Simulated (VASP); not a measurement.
# B9C5 in VASP: further runs

B9C5 is run at these levels: PBE; tasks: single point.

Program: VASP 6.6.1. These are calculated values, not measurements. Logs are shortened: lines on timing, memory, paths and dates and some standing lists are left out, and cuts for length are marked.

## (1) The cell of the first run

The cell holds a disordered packing, 14 atoms: a = 4.732 Å, b = 4.986 Å, c = 4.827 Å, α = 91.42°, β = 89.05°, γ = 91.08°.

## (2) Single point, PBE

INCAR

```
SYSTEM = B9C5
PREC = Accurate
ENCUT = 520
EDIFF = 1E-7
ISMEAR = -1
SIGMA = 0.05
LREAL = .False.
LASPH = .True.
NELM = 80
ALGO = Normal
ISIF = 2
LWAVE = .False.
LCHARG = .False.
GGA = PE
NBANDS = 36
ISYM = 0
```

KPOINTS

```
Automatic mesh
0
Gamma
  1 1 1
  0.25 0.25 0.25
```

POSCAR

```
B9C5
1.0
    4.7317320000     -0.0454910000      0.0395370000
   -0.0454910000      4.9851620000     -0.0605250000
    0.0395370000     -0.0605250000      4.8261280000
C B
5 9
Direct
    0.9060893982      0.4897270859      0.3361907673
    0.7936639857      0.7497984242      0.4111035714
    0.9617855235      0.8855404577      0.6288484727
    0.3238824885      0.2570187774      0.1194300523
    0.0535211251      0.3822905321      0.5840645067
    0.8566999813      0.1668245817      0.7429066760
    0.5079371115      0.8086020760      0.2611941356
    0.9768067635      0.3067238859      0.0826657424
    0.4064446931      0.8021389955      0.9357499136
    0.3199404441      0.8861608839      0.5721958477
    0.5251392481      0.1270372784      0.9061099293
    0.2234360202      0.5652202063      0.1097722570
    0.2886967710      0.2009546787      0.4392816721
    0.1305955760      0.6433722815      0.7655204649
```

Potentials or basis: VASP PAW PBE potentials, release 64 (C, B).

Launch:

```bash
> cat potpaw_PBE.64/C/POTCAR potpaw_PBE.64/B/POTCAR > POTCAR
> mpirun -np 1 vasp_std > vasp.out
```

OUTCAR:

```text
SYSTEM = B9C5
   PREC = Accurate
   ENCUT = 520
   EDIFF = 1E-7
   ISMEAR = -1
   LREAL = .False.
   LASPH = .True.
   NELM = 80
   ISIF = 2
   GGA = PE
   ISYM = 0

 ion  position               nearest neighbor table
   1  0.906  0.490  0.336-   2 1.45   5 1.51   8 1.54  12 1.88
   2  0.794  0.750  0.411-   1 1.45   3 1.47   7 1.58
   3  0.962  0.886  0.629-   2 1.47   6 1.58  14 1.62  10 1.71
   4  0.324  0.257  0.119-  11 1.53  13 1.58  12 1.62   8 1.68
   5  0.054  0.382  0.584-   1 1.51  13 1.59  14 1.59   6 1.61
   6  0.857  0.167  0.743-   3 1.58   5 1.61  11 1.75   8 1.86
   7  0.508  0.809  0.261-   2 1.58   9 1.65  10 1.77  12 1.94
   8  0.977  0.307  0.083-   1 1.54   4 1.68  12 1.73   6 1.86
   9  0.406  0.802  0.936-   7 1.65  12 1.68  11 1.71  14 1.72  10 1.87
  10  0.320  0.886  0.572-   3 1.71  13 1.72  14 1.77   7 1.77   9 1.87
  11  0.525  0.127  0.906-   4 1.53   9 1.71   6 1.75
  12  0.223  0.565  0.110-   4 1.62   9 1.68   8 1.73  14 1.78   1 1.88   7 1.94
  13  0.289  0.201  0.439-   4 1.58   5 1.59  10 1.72
  14  0.131  0.643  0.766-   5 1.59   3 1.62   9 1.72  10 1.77  12 1.78

IMPORTANT INFORMATION: All symmetrisations will be switched off!
NOSYMM: (Re-)initialisation of all symmetry stuff for point group C_1.

----------------------------------------------------------------------------------------

                                     Primitive cell

  volume of cell :     113.8060

  direct lattice vectors                    reciprocal lattice vectors
     4.731732000 -0.045491000  0.039537000     0.211371717  0.001908093 -0.001707687
    -0.045491000  4.985162000 -0.060525000     0.001908093  0.200643059  0.002500655
     0.039537000 -0.060525000  4.826128000    -0.001707687  0.002500655  0.207250796

  length of vectors
     4.732115840  4.985736944  4.826669444     0.211387227  0.200667713  0.207272916

  position of ions in fractional coordinates (direct lattice)
     0.906089398  0.489727086  0.336190767
     0.793663986  0.749798424  0.411103571
     0.961785523  0.885540458  0.628848473
     0.323882488  0.257018777  0.119430052
     0.053521125  0.382290532  0.584064507
     0.856699981  0.166824582  0.742906676
     0.507937111  0.808602076  0.261194136
     0.976806764  0.306723886  0.082665742
     0.406444693  0.802138996  0.935749914
     0.319940444  0.886160884  0.572195848
     0.525139248  0.127037278  0.906109929
     0.223436020  0.565220206  0.109772257
     0.288696771  0.200954679  0.439281672
     0.130595576  0.643372281  0.765520465
[... 79 lines left out ...]
   EFERMI =   0.00;   METHOD = LEGACY
   ISMEAR =    -1;   SIGMA  =   0.05  broadening in eV -4-tet -1-fermi 0-gaus
   EFERMI_NEDOS =   21; number of points for ismear=-14 and -15
   IALGO  =     38    algorithm
   IMIX   =      4    mixing-type and parameters
     AMIX     =   0.40;   BMIX     =  1.00
     AMIX_MAG =   1.60;   BMIX_MAG =  1.00
  volume/ion in A,a.u.               =       8.13        54.86
  Fermi-wavevector in a.u.,A,eV,Ry     =   1.219137  2.303834 20.222262  1.486294
  Thomas-Fermi vector in A             =   2.354399
   LORBIT       =      0    0 simple, 1 ext, 2 COOP (PROOUT), +10 PAW based schemes
   GGA     = PE    functional components
   LHFCALC =     F    Hartree Fock is set to
   AEXX    =    0.0000 exact exchange contribution
   IVDW    =     0    specifies the selected vdW correction
   LEPSILON=     F    determine dielectric tensor
   LRPA    =     F    only Hartree local field effects (RPA)
 non-spin polarized calculation
  energy-cutoff  :      520.00
  volume of cell :      113.81
 maximum number of plane-waves:      3055
 NGX is ok and might be reduce to    36
   NGX = 17   NGY = 19   NGZ = 17

 number of electron      47.0000000 magnetization

 Free energy of the ion-electron system (eV)
  ---------------------------------------------------
  ext. energy  EPLUGINS =         0.00000000
  ---------------------------------------------------
  free energy    TOTEN  =       -98.43648055 eV

  energy without entropy =      -98.36715948  energy(sigma->0) =      -98.40182002

 E-fermi :   5.6373     XC(G=0): -10.9798

 val. band max:        4.2091852403   @ k =   0.2500   0.2500   0.2500
 cond. band min:       5.6372701545   @ k =   0.2500   0.2500   0.2500
 fundamental gap:      1.4280849142
 Fermi energy:         5.6372691965

 k-point     1 :       0.2500    0.2500    0.2500
  band No.  band energies     occupation
      1     -11.9696      2.00000
      2     -10.0269      2.00000
      3      -8.3752      2.00000
      4      -7.6968      2.00000
      5      -6.7684      2.00000
      6      -5.1991      2.00000
[... 27 lines left out ...]
     34      11.8294      0.00000
     35      12.7874      0.00000
 [bands above 35 left out]

------------------------ aborting loop because EDIFF is reached ----------------------------------------

  FORCE on cell =-STRESS in cart. coord.  units (eV):
  Direction    XX          YY          ZZ          XY          YZ          ZX
  --------------------------------------------------------------------------------------
  -------------------------------------------------------------------------------------
  Total       -4.7156444      7.7270811     -3.2737707     -6.1031840     -4.2290576     -5.3683406
  in kB      -66.3875322    108.7829787    -46.0886231    -85.9215180    -59.5372921    -75.5762846
  external PRESSURE =      -1.2310589 kB  Pullay stress =       0.0000000 kB

 VOLUME and BASIS-vectors are now :
 -----------------------------------------------------------------------------
  energy-cutoff  :      520.00
  volume of cell :      113.81
      direct lattice vectors                 reciprocal lattice vectors
     4.731732000 -0.045491000  0.039537000     0.211371717  0.001908093 -0.001707687
    -0.045491000  4.985162000 -0.060525000     0.001908093  0.200643059  0.002500655
     0.039537000 -0.060525000  4.826128000    -0.001707687  0.002500655  0.207250796

 POSITION                                       TOTAL-FORCE (eV/Angst)
 -----------------------------------------------------------------------------------
      4.27839      2.37980      1.62868         0.889479     -0.179277      0.592515
      3.73755      3.67688      1.97004         0.412064     -0.000209     -0.490711
      4.53549      4.33275      3.01933        -1.741966     -0.464548     -1.517159
      1.52555      1.25932      0.57363        -1.466644      1.229698      0.489025
      0.25895      1.86799      2.79775        -0.475536      0.413391      0.470480
      4.07546      0.74771      3.60914         0.184565      0.320208      1.292565
      2.37696      3.99210      1.23170         0.374492     -0.466002      0.466973
      4.61130      1.47963      0.41901         0.039417     -0.739224     -0.728168
      1.92369      3.92367      4.48357        -0.452849     -0.070939     -1.017255
      1.49618      4.36847      2.72050        -0.068214      0.002668      1.175670
      2.51486      0.55457      4.38608         0.393964     -0.768919     -0.462864
      1.03587      2.80091      0.50440         0.839499      1.618151      0.175386
      1.37426      0.96207      2.11928         0.388610     -0.550090     -0.803021
      0.61894      3.15504      3.66072         0.683121     -0.344908      0.356565
 -----------------------------------------------------------------------------------
    total drift:                                0.000059      0.000095     -0.000087

  FREE ENERGIE OF THE ION-ELECTRON SYSTEM (eV)
  ---------------------------------------------------
  free  energy   TOTEN  =       -98.4364805526 eV

  energy  without entropy=      -98.3671594844  energy(sigma->0) =      -98.40182002
```

OSZICAR:

```text
N       E                     dE             d eps       ncg     rms          rms(c)
DAV:   1     0.144630999121E+03    0.14463E+03   -0.22014E+04    72   0.118E+03
DAV:   2    -0.906908656289E+02   -0.23532E+03   -0.21648E+03    84   0.248E+02
DAV:   3    -0.104749436472E+03   -0.14059E+02   -0.13783E+02    96   0.562E+01
DAV:   4    -0.105031132335E+03   -0.28170E+00   -0.28091E+00    88   0.835E+00
DAV:   5    -0.105038149664E+03   -0.70173E-02   -0.70142E-02    88   0.127E+00    0.142E+01
DAV:   6    -0.995441250092E+02    0.54940E+01   -0.76526E+00    88   0.137E+01    0.746E+00
DAV:   7    -0.985376618959E+02    0.10065E+01   -0.28783E+00    88   0.790E+00    0.339E+00
DAV:   8    -0.984292697111E+02    0.10839E+00   -0.32106E-01    88   0.278E+00    0.102E+00
DAV:   9    -0.984337756125E+02   -0.45059E-02   -0.31327E-02    88   0.928E-01    0.361E-01
DAV:  10    -0.984358603977E+02   -0.20848E-02   -0.42288E-03    80   0.328E-01    0.930E-02
DAV:  11    -0.984363279989E+02   -0.46760E-03   -0.49613E-04    88   0.113E-01    0.403E-02
DAV:  12    -0.984364490988E+02   -0.12110E-03   -0.94859E-05    80   0.505E-02    0.187E-02
DAV:  13    -0.984364775173E+02   -0.28419E-04   -0.31120E-05    80   0.275E-02    0.546E-03
DAV:  14    -0.984364800803E+02   -0.25630E-05   -0.29643E-06    88   0.880E-03    0.163E-03
DAV:  15    -0.984364804146E+02   -0.33432E-06   -0.42891E-07    80   0.337E-03    0.748E-04
DAV:  16    -0.984364805312E+02   -0.11656E-06   -0.51183E-08    64   0.122E-03    0.280E-04
DAV:  17    -0.984364805526E+02   -0.21498E-07   -0.13445E-08    48   0.624E-04
   1 F= -.98436481E+02 E0= -.98401820E+02  d E =-.693211E-01
```

Run time: 6.8 s. Hardware: 1 thread of Intel Xeon 6975P-C (Granite Rapids), shared host; peak memory 0.2 GiB.

What came out:

```
Free energy            : -98.4365 eV
Pressure               : -0.1 GPa
Largest force          : 2.356 eV/Å
Band gap on the k mesh : zero (an odd number of electrons rules out a gap without spin polarisation)
```

Forces on the atoms (eV/Å):
```
C    0.889 -0.179  0.593
C    0.412  0.000 -0.491
C   -1.742 -0.465 -1.517
C   -1.467  1.230  0.489
C   -0.476  0.413  0.470
B    0.185  0.320  1.293
B    0.374 -0.466  0.467
B    0.039 -0.739 -0.728
B   -0.453 -0.071 -1.017
B   -0.068  0.003  1.176
B    0.394 -0.769 -0.463
B    0.839  1.618  0.175
B    0.389 -0.550 -0.803
B    0.683 -0.345  0.357
```

Stress tensor (GPa, compression positive):
```
-6.64 -8.59 -7.56
-8.59 10.88 -5.95
-7.56 -5.95 -4.61
```

Levels at points of the mesh, in eV from the Fermi level:
```tsv
k point	band 20	band 21	band 22	band 23	band 24	band 25	band 26	band 27
(0.25, 0.25, 0.25)	-3.13	-2.87	-1.98	-1.43	0.00	0.61	0.95	1.76
```

Caveat: the k points lie up to 1.33 Å⁻¹ apart, too coarse for converged energies and pressures of a metal; the atoms stand as in a frame of molecular dynamics.

## (3) Single point, PBE

INCAR

```
SYSTEM = B9C5
PREC     = Accurate       ! precision mode
ENCUT    = 520            ! plane-wave cutoff, eV
EDIFF    = 1E-6           ! SCF threshold, eV
ISMEAR   = -1             ! smearing method
SIGMA    = 0.05           ! smearing width, eV
LREAL    = .False.        ! projectors in reciprocal space
LASPH    = .True.         ! aspherical terms in the spheres
NELM     = 100            ! most SCF steps
ALGO     = Normal         ! electronic algorithm
ISIF     = 2              ! what is computed and relaxed
LWAVE    = .False.        ! write WAVECAR
LCHARG   = .True.         ! write CHGCAR
GGA      = PE             ! functional
LELF     = .True.         ! ELF
LVHAR    = .True.       
NBANDS   = 36             ! bands
ISYM     = 0
```

KPOINTS is that of step 2.

POSCAR

```
B9C5
1.0
    4.7317320000     -0.0454910000      0.0395370000
   -0.0454910000      4.9851620000     -0.0605250000
    0.0395370000     -0.0605250000      4.8261280000
C B
5 9
Direct
    0.9145722204      0.5135241178      0.3849832838
    0.8002089986      0.7632209256      0.4287922084
    0.9462378323      0.9148721234      0.6338775578
    0.3098242795      0.2824601667      0.1419161239
    0.0329281430      0.4044191949      0.6460349978
    0.8548774755      0.1651799697      0.8089661582
    0.5044645259      0.8109716117      0.2806983244
    0.9735692296      0.3303986595      0.1254391455
    0.4057779118      0.8002837653      0.9540020351
    0.3181153425      0.9285233220      0.6219214550
    0.5005181630      0.1119463438      0.9602079692
    0.2296508876      0.5966788518      0.1443980102
    0.2585915553      0.2225732615      0.4509735988
    0.1440068619      0.6616914547      0.7871140749
```

Potentials or basis: VASP PAW PBE potentials, release 64 (C, B).

Launch:

```bash
> cat potpaw_PBE.64/C/POTCAR potpaw_PBE.64/B/POTCAR > POTCAR
> mpirun -np 1 vasp_std > vasp.out
```

Run time: 6.3 s. Hardware: 1 thread of Intel Xeon 6975P-C (Granite Rapids), shared host; peak memory 0.2 GiB.

It converged, with:

* Free energy: -98.3034 eV
* Pressure: 4.5 GPa
* Largest force: 2.794 eV/Å
* Band gap on the k mesh: zero (an odd number of electrons rules out a gap without spin polarisation)

Forces on the atoms (eV/Å):
```
C    0.071 -2.702 -0.707
C   -1.786  2.093  0.000
C    0.705 -0.201  0.523
C   -1.073  0.424  1.379
C    0.621 -0.117 -2.009
B   -0.622  1.559 -0.106
B    0.248  0.317  0.439
B    0.140 -0.996 -0.369
B    0.001  0.535 -0.537
B   -0.157 -0.548  0.456
B    1.362  0.201 -0.943
B    0.392 -0.156  0.404
B    0.214 -0.448  1.081
B   -0.117  0.040  0.389
```

Stress tensor (GPa, compression positive):
```
-3.81 -7.12 -3.16
-7.12 20.60 -1.23
-3.16 -1.23 -3.44
```

Levels at points of the mesh, in eV from the Fermi level:
| k point | band 19 | band 20 | band 21 | band 22 | band 23 | band 24 | band 25 | band 26 | band 27 | band 28 |
| --- | --- | --- | --- | --- | --- | --- | --- | --- | --- | --- |
| (0.25, 0.25, 0.25) | -3.74 | -3.19 | -2.89 | -2.28 | -1.88 | 0.00 | 0.63 | 1.02 | 1.76 | 2.98 |

Caveat: the k points lie up to 1.33 Å⁻¹ apart, too coarse for converged energies and pressures of a metal; the atoms stand as in a frame of molecular dynamics.

## (4) Single point, PBE

INCAR

```
SYSTEM = B9C5
PREC = Accurate ; ENCUT = 520
EDIFF = 1E-7 ; ISMEAR = -1
SIGMA = 0.05 ; LREAL = .False.
LASPH = .True. ; NELM = 100
ALGO = Normal ; ISIF = 2
LWAVE = .False. ; LCHARG = .True.
GGA = PE ; LELF = .True.
LVHAR = .True. ; NBANDS = 36
ISYM = 0
```

KPOINTS is that of step 3.

POSCAR

```
B9C5
1.0
    4.7317320000     -0.0454910000      0.0395370000
   -0.0454910000      4.9851620000     -0.0605250000
    0.0395370000     -0.0605250000      4.8261280000
C B
5 9
Direct
    0.8934842564      0.5043784883      0.3677981232
    0.7828618424      0.7693056986      0.4286884266
    0.9439993207      0.8960234395      0.6516733326
    0.2993987509      0.2822621931      0.1428469346
    0.0338677577      0.3903809870      0.6094966358
    0.8414406029      0.1764886345      0.7893673640
    0.4955985649      0.8130818730      0.2924177104
    0.9307286599      0.3229272770      0.1110782711
    0.3730734100      0.8303130833      0.9759561901
    0.3249961470      0.9075666986      0.6260325258
    0.4951794458      0.1353015749      0.9243132835
    0.2029039368      0.5937788197      0.1496456891
    0.2520727449      0.1888175397      0.4561252792
    0.1359995019      0.6469279720      0.7824368320
```

Launch:

```bash
> cat potpaw_PBE.64/C/POTCAR potpaw_PBE.64/B/POTCAR > POTCAR
> mpirun -np 1 vasp_std > vasp.out
```

Run time: 7 s. Hardware: 1 thread of Intel Xeon 6975P-C (Granite Rapids), shared host; peak memory 0.2 GiB.

It converged, with:

- Free energy: -98.5287 eV
- Pressure: -0.4 GPa
- Largest force: 1.507 eV/Å
- Band gap on the k mesh: zero (an odd number of electrons rules out a gap without spin polarisation)

Forces in eV/Å, atoms in the order of the input:
```
C    0.191  0.025 -0.428
C    0.584 -0.422  0.956
C   -0.679  0.325 -0.946
C   -1.017  0.155  0.304
C    0.016  0.186  1.054
B    0.173  0.284  0.040
B   -0.572  0.307  0.327
B    1.323 -0.410 -0.594
B   -0.067 -0.922 -0.823
B   -0.393 -0.329  0.467
B    0.165  0.164  0.073
B    0.340 -0.503 -0.291
B    0.144  0.746 -0.625
B   -0.207  0.395  0.484
```

Stress tensor (GPa, compression positive):
```
-7.58 -8.60 -5.35
-8.60  9.76 -4.14
-5.35 -4.14 -3.46
```

Levels at points of the mesh, in eV from the Fermi level:
| k point | band 20 | band 21 | band 22 | band 23 | band 24 | band 25 | band 26 | band 27 | band 28 | band 29 |
| --- | --- | --- | --- | --- | --- | --- | --- | --- | --- | --- |
| (0.25, 0.25, 0.25) | -3.14 | -2.87 | -1.97 | -1.49 | 0.00 | 0.63 | 1.21 | 1.84 | 3.00 | 3.98 |

Caveat: the k points lie up to 1.33 Å⁻¹ apart, too coarse for converged energies and pressures of a metal; the atoms stand as in a frame of molecular dynamics.

## (5) Single point, PBE

This run uses another cell than the first one, of 8.08 Å³/atom.

INCAR

```
SYSTEM = B9C5
PREC = Accurate
ENCUT = 520
EDIFF = 1E-6
ISMEAR = 0
SIGMA = 0.1
LREAL = .False.
LASPH = .True.
NELM = 60
ALGO = Normal
ISIF = 2
LWAVE = .False.
LCHARG = .True.
GGA = PE
LELF = .True.
LVHAR = .True.
NBANDS = 36
ISYM = 0
```

KPOINTS

```
regular mesh
0
Gamma
  3 3 3
  0 0 0
```

POSCAR

```
B9C5
1.0
    4.8396164162     -0.1770557739      0.0874533200
   -0.1833317431      5.2728585841     -0.0192106963
    0.0945129435     -0.0292905562      4.4408719747
C B
5 9
Direct
    0.9138738598      0.5107968886      0.3568415983
    0.7850983429      0.7459619326      0.4236391221
    0.9297163408      0.8902315353      0.6565181560
    0.2928413923      0.2770631309      0.1424250708
    0.0448276098      0.4083018668      0.6314784433
    0.8202511925      0.1492750445      0.7915257866
    0.4948106562      0.7930707839      0.3119598752
    0.9784758200      0.3351010575      0.0696138087
    0.3812429294      0.8203176651      0.9615453891
    0.2958202501      0.9171735022      0.6133807568
    0.4702825513      0.1368792717      0.8890660397
    0.2328779283      0.5799072582      0.1615685295
    0.2637953637      0.2233523443      0.4898446840
    0.1016907356      0.6701220808      0.8084694612
```

Launch:

```bash
> cat potpaw_PBE.64/C/POTCAR potpaw_PBE.64/B/POTCAR > POTCAR
> mpirun -np 1 vasp_std > vasp.out
```

Run time: 28 s. Hardware: 1 thread of Intel Xeon 6975P-C (Granite Rapids), shared host; peak memory 0.22 GiB.

The run converged. Its results:

```
Free energy            : -99.6320 eV
Pressure               : 0.2 GPa
Largest force          : 0.051 eV/Å
Band gap on the k mesh : zero (an odd number of electrons rules out a gap without spin polarisation)
```

Forces in eV/Å, atoms in the order of the input:
```
C    0.009 -0.017 -0.021
C   -0.037  0.005 -0.034
C    0.016  0.025  0.033
C    0.021 -0.003 -0.024
C   -0.024 -0.004  0.030
B   -0.005  0.012  0.010
B   -0.014 -0.006  0.005
B   -0.010  0.006 -0.016
B    0.002  0.007 -0.001
B    0.002  0.006 -0.013
B    0.012 -0.008 -0.003
B   -0.001  0.011  0.010
B    0.026 -0.021  0.008
B    0.001 -0.012  0.016
```

Stress tensor (GPa, compression positive):
```
 0.18 -0.13  0.06
-0.13  0.21  0.05
 0.06  0.05  0.21
```

Levels at points of the mesh, in eV from the Fermi level:
```csv
k point,band 20,band 21,band 22,band 23,band 24,band 25,band 26,band 27
"(0.00, 0.00, 0.00)",-2.92,-2.24,-2.19,-0.86,0.11,0.66,0.77,2.17
```

Caveat: the k points lie up to 0.47 Å⁻¹ apart, too coarse for converged energies and pressures of a metal.

## (6) Overview

| cell | k mesh | smearing | gap on the mesh (eV) | pressure (GPa) | largest force (eV/Å) |
| --- | --- | --- | --- | --- | --- |
| a = 4.732, b = 4.986, c = 4.827 Å, angles 91.4, 89.0, 91.1°, 14 atoms, atomic positions A | 1 × 1 × 1, shifted | fermi-dirac 0.05 eV | none | -0.1 | 2.36 |
| a = 4.732, b = 4.986, c = 4.827 Å, angles 91.4, 89.0, 91.1°, 14 atoms, atomic positions B | 1 × 1 × 1, shifted | fermi-dirac 0.05 eV | none | 4.5 | 2.79 |
| a = 4.732, b = 4.986, c = 4.827 Å, angles 91.4, 89.0, 91.1°, 14 atoms, atomic positions C | 1 × 1 × 1, shifted | fermi-dirac 0.05 eV | none | -0.4 | 1.51 |
| a = 4.844, b = 5.276, c = 4.442 Å, angles 90.6, 87.7, 94.1°, 14 atoms, atomic positions D | 3 × 3 × 3 | gaussian 0.1 eV | none | 0.2 | 0.05 |

Alike in all rows: task single point; level PBE; potentials or basis VASP PAW PBE potentials, release 64 (C, B); no spin polarisation; cutoff (eV) 520.

Caveats: all runs use coarse meshes; the atoms stand as in a frame of molecular dynamics (at least some runs).

Total energies depend on the potentials used, so only differences within one code and one set of settings carry meaning.
